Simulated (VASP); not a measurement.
A run of VASP 6.6.1:

File INCAR:

```
SYSTEM = SiC2F
PREC = Accurate ; ENCUT = 520
EDIFF = 1E-7 ; ISMEAR = 0
SIGMA = 0.1 ; LREAL = .False.
LASPH = .True. ; NELM = 100
ALGO = Fast ; ISIF = 2
LWAVE = .False. ; LCHARG = .False.
GGA = PE ; NBANDS = 18
```

File KPOINTS:

```
regular mesh
0
Gamma
  12 12 12
  0 0 0
```

Contents of POSCAR:

```
SiC2F
1.0
    3.7454417622     -0.0000000029      0.0000000000
   -1.8727208786      3.2436477159      0.0000000000
    0.0000000000      0.0000000000      3.9342651917
Si C F
1 2 1
Direct
    0.0000000000      0.0000000000      0.5000000000
    0.3333333333      0.6666666667      0.0000000000
    0.6666666667      0.3333333333      0.0000000000
    0.0000000000      0.0000000000      0.0000000000
```

Potentials or basis: VASP PAW PBE potentials, release 64 (Si, C, F).

Run with:

```sh
$ cat potpaw_PBE.64/Si/POTCAR potpaw_PBE.64/C/POTCAR potpaw_PBE.64/F/POTCAR > POTCAR
$ mpirun -np 1 vasp_std > vasp.out
```

Hardware: 1 thread of Intel(R) Xeon(R) 6975P-C (Granite Rapids), with other jobs on the host.

Question: Estimate the wall time of this run.

Answer: Run time: 41 s on 1 thread of Intel(R) Xeon(R) 6975P-C (Granite Rapids), with other jobs on the host, peak memory 0.22 GiB. Counts: scf iterations 15, k points 133.
